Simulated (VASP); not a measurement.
All values below come from PBE GGA with D3 dispersion (zero damping), VASP's PBE PAW potentials (set 64) (plane waves; VASP 6.6.1).

VASP ran on this input.

### POSCAR
```
SrTe
1
   -0.0000000000     3.3327105171     3.3327105171
    3.3327105171    -0.0000000000     3.3327105171
    3.3327105171     3.3327105171     0.0000000000
Sr Te
1 1
Direct
  0.0000000000   1.0000000000   0.0000000000
  0.5000000000   0.5000000000   0.5000000000
```

INCAR:
```
SYSTEM = SrTe
PREC = Accurate; ENCUT = 520; LREAL = F
LASPH = T; ICHARG = 11
EDIFF = 1E-7; NELM = 100; ALGO = Normal
LMAXMIX = 4
ISMEAR = 0; SIGMA = 0.05
GGA = PE; IVDW = 11
LWAVE = F; LCHARG = F; LORBIT = 11
```

### KPOINTS
```
k-points along high-symmetry lines
15
Line-mode
Reciprocal
  0.000000   0.000000   0.000000 ! GAMMA
  0.500000   0.000000   0.500000 ! X

  0.500000   0.000000   0.500000 ! X
  0.625000   0.250000   0.625000 ! U

  0.375000   0.375000   0.750000 ! K
  0.000000   0.000000   0.000000 ! GAMMA

  0.000000   0.000000   0.000000 ! GAMMA
  0.500000   0.500000   0.500000 ! L

  0.500000   0.500000   0.500000 ! L
  0.500000   0.250000   0.750000 ! W

  0.500000   0.250000   0.750000 ! W
  0.500000   0.000000   0.500000 ! X
```

POTCAR, in this order: Sr_sv Te (PBE.64 set). Program: vasp_std. Read from the step before: CHGCAR.

Output

**OSZICAR**
```
       N       E                     dE             d eps       ncg     rms          rms(c)
DAV:   1     0.731121131934E+02    0.73112E+02   -0.70920E+03  2160   0.116E+03
DAV:   2    -0.232317421665E+01   -0.75435E+02   -0.70489E+02  2592   0.205E+02
DAV:   3    -0.692502302925E+01   -0.46018E+01   -0.44392E+01  3076   0.449E+01
DAV:   4    -0.712692227708E+01   -0.20190E+00   -0.20164E+00  3296   0.868E+00
DAV:   5    -0.712949024476E+01   -0.25680E-02   -0.25675E-02  2904   0.102E+00
DAV:   6    -0.712954071238E+01   -0.50468E-04   -0.50466E-04  3044   0.121E-01
DAV:   7    -0.712954129378E+01   -0.58139E-06   -0.58135E-06  3080   0.148E-02
DAV:   8    -0.712954130316E+01   -0.93798E-08   -0.94065E-08  2392   0.183E-03
   1 F= -.75946407E+01 E0= -.75946407E+01  d E =-.775340E-15
```

**OUTCAR**
```
 val. band max:        2.8372186173   @ k =   0.0000   0.0000   0.0000

 cond. band min:       4.5374892295   @ k =   0.5000   0.0000   0.5000



 k-point     1 :       0.0000    0.0000    0.0000
  band No.  band energies     occupation
      1     -31.8486      2.00000
      2     -13.8405      2.00000
      3     -13.8405      2.00000
      4     -13.8405      2.00000
      5      -7.1354      2.00000
      6       2.8372      2.00000
      7       2.8372      2.00000
      8       2.8372      2.00000
      9       5.6807      0.00000
     10       6.1098      0.00000
     11       6.1098      0.00000
     12       6.1098      0.00000

 k-point     2 :       0.0357    0.0000    0.0357
  band No.  band energies     occupation
      1     -31.8486      2.00000
      2     -13.8421      2.00000
      3     -13.8410      2.00000
      4     -13.8410      2.00000
      5      -7.1259      2.00000
      6       2.7288      2.00000
      7       2.8182      2.00000
      8       2.8182      2.00000
      9       5.7658      0.00000
     10       6.0766      0.00000
     11       6.1584      0.00000
     12       6.1584      0.00000

 k-point     3 :       0.0714    0.0000    0.0714
  band No.  band energies     occupation
      1     -31.8484      2.00000
      2     -13.8465      2.00000
      3     -13.8422      2.00000
      4     -13.8422      2.00000
      5      -7.0981      2.00000
      6       2.4575      2.00000
      7       2.7651      2.00000
      8       2.7651      2.00000
      9       5.9462      0.00000
     10       5.9834      0.00000
     11       6.2997      0.00000
     12       6.2997      0.00000

 k-point     4 :       0.1071    0.0000    0.1071
  band No.  band energies     occupation
      1     -31.8480      2.00000
      2     -13.8534      2.00000
      3     -13.8442      2.00000
      4     -13.8442      2.00000
      5      -7.0549      2.00000
      6       2.1166      2.00000
      7       2.6879      2.00000
...
```

The density is held fixed in this step, so its total energy and stress have no physical meaning. Unless said otherwise, spin-orbit coupling is left out, though it shifts the bands of the heavy elements here.

The compound is SrTe in the rock salt structure. It was relaxed first.
